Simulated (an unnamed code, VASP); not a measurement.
# Cross-check of InP between VASP and the unnamed code

Aim: how closely do two programs agree when they are given the same cell, functional and k mesh? The cell is taken from a series of runs on this material, whose earlier steps may have relaxed, scaled, displaced or heated it; both programs get it as it stands.

Program: the unnamed code. Level of theory: plane waves, with VASP 6.6.1 beside it; zone-centre phonons at PBE. Results are calculated unless marked as measured.

## 1. Starting point

The cell holds 2 atoms: 1 In and 1 P. Its edges and angles: a = 4.096 Å, b = 4.096 Å, c = 24.800 Å, α = 90.0°, β = 90.0°, γ = 120.0°. Vacuum lies along c.

## 2. The unnamed code: zone-centre phonons, PBE

The unnamed code runs on its PAW soft_1 files.

Second derivatives magnify differences that forces hide, and they need a tight electronic threshold.

input.yaml reads:

```yaml
crystal:
  lattice:
    - [4.0958058667, 0.0, 0.0]
    - [-2.0479029333, 3.5470719295, 0.0]
    - [0.0, 0.0, 24.8]
  atoms:
    - { symbol: In, position: [0.3333333333, 0.6666666667, 0.4155862216] }
    - { symbol: P, position: [0.6666666667, 0.3333333333, 0.3908653913] }
  periodic: [true, true, false]
kpoints:
  mp_grid: { grid: [9, 9, 1] }
hamiltonian:
  xc: pbe
  pseudopotentials: { kind: paw, paw: { folder: soft_1 } }
scf:
  occupations: { method: fixed }
output:
  eigenvalues: true
phonons:
  method: dfpt
```

Started as:

```sh
dft run input.yaml --threads 4 --pin off --max-ram 16384MiB --backend cpu --events-out ev --progress --plain --runs-dir out
```

Numbers of over 12 decimals in the logs are rounded to 6 here.

The log of the run:

```text
Engine: dft, aarch64-unknown-linux-gnu
Pseudopotentials: kind: paw
Pseudopotential: In, paw, valence charge 13, recommended cutoff 420 eV (normal), soft_1/In.paw
Pseudopotential: P, paw, valence charge 5, recommended cutoff 420 eV (normal), soft_1/P.paw
Functional definition: PBE
  parameter kappa = 0.804
  parameter beta = 0.066725
  exchange = pbe_x(kappa = kappa, mu = beta*pi^2/3)
  correlation = pbe_c(beta = beta)
Crystal: 2 atoms, lattice volume = 360.297 Å³
Basis set: ecut = 420 eV, 7007 PW (Γ), exchange–correlation on 60×60×360 points (8 copies of the dense FFT grid, shifted against one another)
Bands: 13, of which v1, the nominal top of the filled ones, is band 9 counted from 1 (8 counted from 0)
Symmetry: 6 space group operations
k-points: 25 of 81 (irreducible under 2 space group operations, time reversal used)
Non-local potential: In, projectors of the file, l = 0: 2, l = 1: 2, l = 2: 2, l = 3: 1
Non-local potential: P, projectors of the file, l = 0: 2, l = 1: 2, l = 2: 1
PAW form: soft (Blöchl's): semilocal exchange-correlation on the pseudo side does not see the compensation charge
PAW one-centre angular grid: In, 590 points (default); XC on 64 Gauss nodes
PAW one-centre angular grid: P, 110 points (default); XC on 64 Gauss nodes
Initial density: superposition of atomic densities (neutral atoms: chi_scale 0, normalization atom)
Initial wavefunctions: pseudopotential atomic-orbital guess
Functional: x = pbe(κ = 0.804, μ = 0.219515), c = pbe(β = 0.066725)
SCF iter   1: F=—  HF=-6353.850767 eV  |F-HF|=—  |Δ(HF+E_count)|=         —  Δρ=1.66e-2  dr2=2.73e0  ethr=3.10e-3  ⟨swp⟩=7.7  Hψ=2336  notcnv=0  defer=49
preconditioner: auto → none  [insulator: Δε(μ)=2.062 eV  Ē_g=13.864 eV  n_scr=12 (ndim 8)  ℏωp=8.3 eV  f_vac=0.769  ε∞_Penn≈1.4]
SCF iter   2: F=—  HF=-6353.740004 eV  |F-HF|=—  |Δ(HF+E_count)|=   1.11e-1  Δρ=1.32e-2  dr2=3.66e0  ethr=3.10e-3  ⟨swp⟩=5.1  Hψ=1108  notcnv=0  defer=48
SCF iter   3: F=—  HF=-6353.204569 eV  |F-HF|=—  |Δ(HF+E_count)|=   5.35e-1  Δρ=5.58e-3  dr2=3.33e-1  ethr=3.10e-3  ⟨swp⟩=4.8  Hψ=1160  notcnv=0  defer=50
SCF iter   4: F=—  HF=-6353.148646 eV  |F-HF|=—  |Δ(HF+E_count)|=   5.59e-2  Δρ=2.63e-3  dr2=2.77e-2  ethr=1.85e-3  ⟨swp⟩=2.7  Hψ=612  notcnv=0  defer=49
SCF iter   5: F=—  HF=-6353.147066 eV  |F-HF|=—  |Δ(HF+E_count)|=   1.58e-3  Δρ=4.80e-4  dr2=3.60e-3  ethr=1.54e-4  ⟨swp⟩=3.7  Hψ=751  notcnv=0  defer=50
SCF iter   6: F=—  HF=-6353.146552 eV  |F-HF|=—  |Δ(HF+E_count)|=   5.14e-4  Δρ=1.16e-4  dr2=1.41e-4  ethr=2.00e-5  ⟨swp⟩=3.3  Hψ=670  notcnv=0  defer=50
SCF iter   7: F=—  HF=-6353.146547 eV  |F-HF|=—  |Δ(HF+E_count)|=   5.46e-6  Δρ=1.99e-5  dr2=1.73e-6  ethr=7.84e-7  ⟨swp⟩=2.7  Hψ=615  notcnv=0  defer=50
SCF iter   8: F=—  HF=-6353.146557 eV  |F-HF|=—  |Δ(HF+E_count)|=   1.03e-5  Δρ=5.22e-6  dr2=3.76e-7  ethr=9.63e-9  ⟨swp⟩=3.3  Hψ=725  notcnv=0  defer=50
SCF iter   9: F=—  HF=-6353.146557 eV  |F-HF|=—  |Δ(HF+E_count)|=   1.79e-8  Δρ=9.46e-7  dr2=3.56e-9  ethr=2.09e-9  ⟨swp⟩=2.9  Hψ=542  notcnv=0  defer=50
SCF iter  10: F=—  HF=-6353.146557 eV  |F-HF|=—  |Δ(HF+E_count)|=   2.48e-9  Δρ=1.98e-7  dr2=1.84e-10  ethr=1.98e-11  ⟨swp⟩=3.3  Hψ=745  notcnv=0  defer=50
SCF iter  11: F=-6353.146557 eV  HF=-6353.146557 eV  |F-HF|=3.46e-11  |Δ(HF+E_count)|=  1.57e-10  Δρ=7.67e-8  dr2=4.83e-11  ethr=1.00e-12  ⟨swp⟩=22.8  Hψ=4091  notcnv=0
SCF 1 converged in 11 iterations: F = -6353.146557 eV  dr2 = 4.83e-11
  greatest PAW one-centre occupation: 0.982 electrons in one spin orbital (limit 2), on the In atom at site 0 (counted from 0), in its partial waves of l = 2
DFPT response loops at Γ: preconditioner auto → none (the input reference at scf.mixing.eps_inf says where Resta's filter doesn't serve); β = 0.50; Broyden in place of MSR1
SCF converged after 11 iterations
Free energy (F): -6353.146557 eV
Harris-Foulkes:  -6353.146557 eV  (|F-HF|=3.46e-11)
Internal energy: -6353.146557 eV  (E = F + TS)
E sigma→0 (E₀):  -6353.146557 eV
Fermi energy:    -5.026842 eV
--- Per-component energies (eV) ---
  E_band       = -261.177571
  E_kinetic    = 286.269402
  E_local      = -12377.087926  (includes V_loc(G=0)·N_el)
  E_nonlocal   = 359.673382
  E_hartree    = 5951.876890
  E_xc         = -214.906345
  E_vxc        = -149.018480  (∫ρ·V_xc dr)
  E_paw        = -4767.439500  (= ΣΔE_a)
  E_vpaw       = -284.767987  (= ΣTr[D̂ρ^β])
  E_aug_tail   = 0.000154  (compensation charges beyond the density's cutoff)
  E_ewald      = 4408.467385
  E_smearing   = -0.000000  (= −TS)
  E_closure    = -0.000000  (closes the sum)
  Σ components = -6353.146557   (vs F -6353.146557, Δ=0.00e0)
--- Band table (eV; the first three rows and the last of 25) ---
  k-point 0: bands = [... 5 lower, -15.3277, -7.3200, -5.0268, -5.0268, -3.4252, -1.7514 (-1.7516°), -0.3547, 0.1765]
  k-point 1: bands = [... 5 lower, -15.2112, -7.3083, -5.9322, -5.2476, -2.8081, -1.5002 (-1.5004°), -0.2461, 0.0010]
  k-point 2: bands = [... 5 lower, -14.8748, -7.9661, -6.4706, -5.7172, -2.4617, -1.4242 (-1.4242°), -0.0722, 0.4488]
  k-point 24: bands = [... 5 lower, -14.1134, -9.5253, -7.1529, -5.7715, -2.6092, -0.0974 (-0.0975°), 0.2103, 1.0357]
  ° read free of the cell's end (the report's vacuum.weakly_bound_levels)
--- Phonons (Γ-DFPT): 4 representative perturbations + reference, on 25 of 81 k-points (Σ response iterations 14) ---
  k mesh reduced under 2 symmetry operations, with k and −k counted as one. Each operation leaves every solved perturbation unchanged. A smaller set is not used because it would not reduce the number of displacements times k-points to solve
  ASR residual: 1.230e-4 → 0.000e0 eV/Å²; symmetrization residual: 6.547e-6 eV/Å²
  ASR residual per site (eV/Å²): 4.31e-5 1.23e-4
  Γ frequencies (cm⁻¹): 0.00 0.00 0.00 158.17 358.62 358.62
  non-analytic LO–TO correction: not included (Born effective charges unavailable; polar crystals: no LO–TO splitting at Γ)
```

The job ended after 14 s (4 threads of Arm Neoverse V2, shared host; peak memory 0.94 GiB).

## 3. VASP: zone-centre phonons, PBE

The same cell, functional and mesh now go to VASP, with its own data sets and cutoff.

Lines of VASP's logs that name or quote its potential files are left out.

INCAR reads:

```
SYSTEM = InP
PREC = Accurate
ENCUT = 500
EDIFF = 1E-08
NELM = 120
ISMEAR = 0
SIGMA = 0.01
LREAL = .FALSE.
ALGO = Normal
GGA = PE
NBANDS = 15
LORBIT = 11
LWAVE = .FALSE.
LCHARG = .FALSE.
ISIF = 2
IBRION = 8
LASPH = .TRUE.
GGA_COMPAT = .FALSE.
EFERMI = MIDGAP
NELMDL = -8
KPAR = 2
```

POSCAR reads:

```
InP
1.0
    4.0958058667      0.0000000000      0.0000000000
   -2.0479029333      3.5470719295      0.0000000000
    0.0000000000      0.0000000000     24.8000000000
In P
1 1
Direct
    0.3333333333      0.6666666667      0.4155862216
    0.6666666666      0.3333333334      0.3908653913
```

KPOINTS reads:

```
Automatic mesh
0
Gamma
9 9 1
0 0 0
```

PAW data sets: In_d and P (PBE family, release 64).

Started as:

```sh
mpirun -np 2 vasp_std
```

The log of the run:

```text
[banner, memory and clock lines left out]
running    2 mpi-ranks, on    1 nodes
 distrk:  each k-point on    1 cores,    2 groups
 distr:  one band on    1 cores,    1 groups

 POSCAR found type information on POSCAR InP
 POSCAR found :  2 types and       2 ions
 LDA part: xc-table for (Slater+PW92), standard interpolation
 POSCAR, INCAR and KPOINTS ok, starting setup
 FFT: planning ... GRIDC
 FFT: planning ... GRID_SOFT
 FFT: planning ... GRID
 WAVECAR not read
 entering main loop
       N       E                     dE             d eps       ncg     rms          rms(c)
DAV:   1     0.109563086381E+03    0.10956E+03   -0.64615E+03   400   0.802E+02
DAV:   2     0.260218832995E+01   -0.10696E+03   -0.10437E+03   451   0.211E+02
DAV:   3    -0.787682320490E+01   -0.10479E+02   -0.10416E+02   459   0.758E+01
DAV:   4    -0.819760084737E+01   -0.32078E+00   -0.32015E+00   480   0.175E+01
DAV:   5    -0.821086543259E+01   -0.13265E-01   -0.13264E-01   568   0.275E+00
DAV:   6    -0.821110387791E+01   -0.23845E-03   -0.23844E-03   512   0.285E-01
DAV:   7    -0.821111015852E+01   -0.62806E-05   -0.62805E-05   598   0.456E-02
DAV:   8    -0.821111027515E+01   -0.11663E-06   -0.11658E-06   558   0.600E-03    0.592E+00
DAV:   9    -0.754680959668E+01    0.66430E+00   -0.14254E+00   596   0.160E+01    0.358E+00
DAV:  10    -0.750291320301E+01    0.43896E-01   -0.46980E-01   486   0.434E+00    0.106E+00
DAV:  11    -0.749395629271E+01    0.89569E-02   -0.47104E-02   497   0.223E+00    0.680E-01
DAV:  12    -0.748995644657E+01    0.39998E-02   -0.84505E-03   507   0.622E-01    0.184E-01
DAV:  13    -0.748924214549E+01    0.71430E-03   -0.12121E-03   573   0.276E-01    0.153E-01
DAV:  14    -0.748798248441E+01    0.12597E-02   -0.16909E-03   465   0.229E-01    0.148E-01
[...]
DAV:  24    -0.748952582744E+01   -0.38796E-05   -0.78234E-08   479   0.217E-03    0.782E-04
DAV:  25    -0.748952895333E+01   -0.31259E-05   -0.12513E-07   381   0.827E-04    0.554E-04
DAV:  26    -0.748952964198E+01   -0.68866E-06   -0.15113E-08   409   0.493E-04    0.289E-04
DAV:  27    -0.748952984310E+01   -0.20112E-06   -0.21116E-09   341   0.281E-04    0.182E-04
DAV:  28    -0.748952997052E+01   -0.12742E-06   -0.19756E-09   334   0.146E-04    0.113E-04
DAV:  29    -0.748953001434E+01   -0.43818E-07   -0.62328E-10   334   0.152E-04    0.401E-05
DAV:  30    -0.748953003467E+01   -0.20334E-07   -0.24959E-10   334   0.679E-05    0.453E-05
DAV:  31    -0.748953003989E+01   -0.52141E-08   -0.54104E-12   348   0.345E-05
   1 F= -.74895300E+01 E0= -.74895300E+01  d E =0.000000E+00
 Linear response reoptimize wavefunctions to high precision
DAV:   1    -0.748953004192E+01   -0.20300E-08    0.67650E-11   334   0.251E-05
DAV:   2    -0.748953004184E+01    0.81855E-10    0.10119E-10   376   0.125E-05
 Linear response DOF=           4
 Linear response progress:
  Degree of freedom:   1/  4
       N       E                     dE             d eps       ncg     rms          rms(c)
RMM:   1    -0.232469919957E+00   -0.23247E+00   -0.10036E-01  1646   0.489E+00
RMM:   2    -0.234907286022E+00   -0.24374E-02   -0.17111E-02  2131   0.116E+00    0.116E-01
RMM:   3    -0.234954169536E+00   -0.46884E-04   -0.20444E-03  2270   0.363E-01    0.654E-02
RMM:   4    -0.234808753719E+00    0.14542E-03   -0.23537E-04  2382   0.129E-01    0.355E-02
RMM:   5    -0.234796411732E+00    0.12342E-04   -0.46677E-05  2355   0.504E-02    0.628E-03
RMM:   6    -0.234799489046E+00   -0.30773E-05   -0.49293E-06  2608   0.212E-02    0.245E-03
RMM:   7    -0.234804850273E+00   -0.53612E-05   -0.10291E-06  2556   0.772E-03    0.140E-03
RMM:   8    -0.234805594288E+00   -0.74402E-06   -0.29136E-06  2531   0.334E-03    0.419E-04
RMM:   9    -0.234803718486E+00    0.18758E-05   -0.61080E-07  2714   0.156E-03    0.416E-04
RMM:  10    -0.234802944000E+00    0.77449E-06    0.63670E-08  2539   0.844E-04    0.173E-04
RMM:  11    -0.234802873373E+00    0.70627E-07   -0.15975E-07  2634   0.484E-04    0.176E-04
RMM:  12    -0.234802800252E+00    0.73121E-07    0.45633E-09  2754   0.274E-04    0.113E-04
RMM:  13    -0.234802772627E+00    0.27625E-07   -0.59420E-08  2643   0.161E-04    0.616E-05
RMM:  14    -0.234802757974E+00    0.14653E-07    0.20737E-08  2614   0.940E-05    0.353E-05
RMM:  15    -0.234802737336E+00    0.20638E-07   -0.89814E-09  2468   0.605E-05    0.911E-06
RMM:  16    -0.234802740906E+00   -0.35703E-08    0.13985E-08  2372   0.414E-05    0.232E-05
 first order change of Fermi-energy  -0.10116E+01
 force on displaced ion       1 direction 1 : -11.454   0.000   0.000
 Linear response progress:
  Degree of freedom:   2/  4
       N       E                     dE             d eps       ncg     rms          rms(c)
RMM:   1    -0.246969802809E+00   -0.24697E+00   -0.27775E-02   475   0.569E+00
RMM:   2    -0.251296162209E+00   -0.43264E-02   -0.17029E-02   618   0.109E+00    0.954E-02
RMM:   3    -0.251262116555E+00    0.34046E-04   -0.17264E-03   655   0.330E-01    0.399E-02
RMM:   4    -0.251084456648E+00    0.17766E-03   -0.13061E-04   705   0.101E-01    0.260E-02
RMM:   5    -0.250981727973E+00    0.10273E-03   -0.21655E-05   672   0.388E-02    0.370E-03
RMM:   6    -0.250976427504E+00    0.53005E-05   -0.33723E-06   757   0.161E-02    0.313E-03
RMM:   7    -0.250980246548E+00   -0.38190E-05   -0.49695E-07   747   0.535E-03    0.309E-03
RMM:   8    -0.250990254169E+00   -0.10008E-04   -0.27150E-07   645   0.302E-03    0.127E-03
RMM:   9    -0.251005598450E+00   -0.15344E-04   -0.47291E-07   704   0.311E-03    0.160E-03
RMM:  10    -0.251006761981E+00   -0.11635E-05   -0.11839E-07   760   0.160E-03    0.711E-04
RMM:  11    -0.251008592456E+00   -0.18305E-05   -0.22049E-07   684   0.177E-03    0.188E-03
RMM:  12    -0.251010103158E+00   -0.15107E-05   -0.66352E-08   734   0.918E-04    0.406E-04
RMM:  13    -0.251011670946E+00   -0.15678E-05   -0.60930E-08   697   0.900E-04    0.117E-03
RMM:  14    -0.251011508789E+00    0.16216E-06   -0.14561E-08   715   0.437E-04    0.240E-04
RMM:  15    -0.251011103469E+00    0.40532E-06   -0.10188E-08   710   0.367E-04    0.238E-04
RMM:  16    -0.251011260807E+00   -0.15734E-06    0.16262E-09   699   0.217E-04    0.205E-04
RMM:  17    -0.251010777591E+00    0.48322E-06   -0.10394E-09   696   0.197E-04    0.569E-05
RMM:  18    -0.251010794735E+00   -0.17144E-07    0.74804E-10   761   0.113E-04    0.151E-04
RMM:  19    -0.251010892087E+00   -0.97352E-07    0.26513E-09   701   0.686E-05    0.920E-05
RMM:  20    -0.251010993167E+00   -0.10108E-06    0.35326E-09   754   0.471E-05    0.123E-05
RMM:  21    -0.251011045831E+00   -0.52664E-07   -0.18012E-09   732   0.326E-05    0.236E-05
RMM:  22    -0.251011026795E+00    0.19036E-07    0.90517E-10   714   0.236E-05    0.240E-05
RMM:  23    -0.251010980097E+00    0.46698E-07    0.13898E-09   709   0.221E-05    0.614E-06
RMM:  24    -0.251010980379E+00   -0.28234E-09    0.37493E-10   720   0.163E-05    0.476E-06
 first order change of Fermi-energy   0.12297E+01
 force on displaced ion       1 direction 3 :  -0.000   0.000  -2.332
 Linear response progress:
  Degree of freedom:   3/  4
       N       E                     dE             d eps       ncg     rms          rms(c)
RMM:   1    -0.513520162574E-01   -0.51352E-01    0.31790E-02  2703   0.197E+00
RMM:   2    -0.475173405779E-01    0.38347E-02    0.35997E-03  2242   0.790E-01    0.170E-01
RMM:   3    -0.488111979668E-01   -0.12939E-02   -0.18136E-03  2206   0.281E-01    0.726E-02
RMM:   4    -0.491382279499E-01   -0.32703E-03   -0.24597E-04  2259   0.111E-01    0.229E-02
RMM:   5    -0.492009812183E-01   -0.62753E-04   -0.17786E-05  2373   0.346E-02    0.121E-02
RMM:   6    -0.492002746074E-01    0.70661E-06   -0.70014E-06  2399   0.151E-02    0.490E-03
RMM:   7    -0.492103778438E-01   -0.10103E-04   -0.23365E-06  2371   0.615E-03    0.160E-03
RMM:   8    -0.492208242940E-01   -0.10446E-04   -0.17501E-07  2525   0.330E-03    0.104E-03
RMM:   9    -0.492222652335E-01   -0.14409E-05    0.10470E-06  2625   0.156E-03    0.479E-04
RMM:  10    -0.492217034119E-01    0.56182E-06    0.10116E-06  2517   0.608E-04    0.337E-04
RMM:  11    -0.492217528994E-01   -0.49487E-07   -0.27993E-07  2538   0.277E-04    0.822E-05
RMM:  12    -0.492217798865E-01   -0.26987E-07   -0.16327E-07  2772   0.124E-04    0.638E-05
RMM:  13    -0.492218050940E-01   -0.25207E-07   -0.30266E-09  2697   0.502E-05    0.549E-05
RMM:  14    -0.492218185094E-01   -0.13415E-07    0.39330E-09  2420   0.300E-05    0.191E-05
RMM:  15    -0.492218122416E-01    0.62678E-08   -0.14224E-08  2627   0.147E-05    0.155E-05
 first order change of Fermi-energy   0.10116E+01
 force on displaced ion       2 direction 1 : -11.364   0.001   0.001
 Linear response progress:
  Degree of freedom:   4/  4
       N       E                     dE             d eps       ncg     rms          rms(c)
RMM:   1    -0.645137525985E-01   -0.64514E-01    0.44563E-02   751   0.158E+00
RMM:   2    -0.643981473929E-01    0.11561E-03   -0.17638E-04   669   0.437E-01    0.829E-02
RMM:   3    -0.646718630578E-01   -0.27372E-03   -0.90050E-04   713   0.174E-01    0.442E-02
RMM:   4    -0.647226292398E-01   -0.50766E-04   -0.58029E-05   732   0.532E-02    0.298E-02
RMM:   5    -0.647349336339E-01   -0.12304E-04   -0.21022E-05   686   0.286E-02    0.623E-03
RMM:   6    -0.647285654282E-01    0.63682E-05   -0.44884E-06   726   0.128E-02    0.422E-03
RMM:   7    -0.647254309438E-01    0.31345E-05   -0.71623E-07   711   0.472E-03    0.302E-03
RMM:   8    -0.647250610685E-01    0.36988E-06   -0.30802E-07   657   0.257E-03    0.240E-03
RMM:   9    -0.647230369318E-01    0.20241E-05   -0.29190E-07   722   0.234E-03    0.131E-03
RMM:  10    -0.647234965327E-01   -0.45960E-06   -0.47226E-08   732   0.102E-03    0.587E-04
RMM:  11    -0.647232011382E-01    0.29539E-06   -0.10874E-07   722   0.743E-04    0.668E-04
RMM:  12    -0.647228477289E-01    0.35341E-06    0.55621E-09   675   0.629E-04    0.259E-04
RMM:  13    -0.647229609270E-01   -0.11320E-06   -0.18125E-09   754   0.329E-04    0.195E-04
RMM:  14    -0.647232366452E-01   -0.27572E-06   -0.29419E-08   752   0.254E-04    0.983E-05
RMM:  15    -0.647233109664E-01   -0.74321E-07    0.10704E-07   757   0.131E-04    0.498E-05
RMM:  16    -0.647233369335E-01   -0.25967E-07    0.84820E-08   759   0.101E-04    0.264E-05
RMM:  17    -0.647233627541E-01   -0.25821E-07   -0.29643E-08   761   0.538E-05    0.109E-05
RMM:  18    -0.647233860068E-01   -0.23253E-07    0.98291E-09   752   0.505E-05    0.149E-05
RMM:  19    -0.647233927958E-01   -0.67890E-08    0.59342E-08   750   0.220E-05    0.389E-06
 first order change of Fermi-energy  -0.12304E+01
 force on displaced ion       2 direction 3 :  -0.000   0.000  -2.269
 Linear response finished
```

(Continued in part 2 of 2.)

[Lines on the potential files, build, host, timing and source positions are cut from VASP's logs without a mark.]

[Logs are printed without paths, hosts, clocks, repeated set-up lines and the standing remarks that a program may print on its own settings, such as how far it seeks lower states.]

[Hosts, paths, dates, database ids (printed as entryN), source tags and the programs' standing remarks are cut or masked in the printed files.]
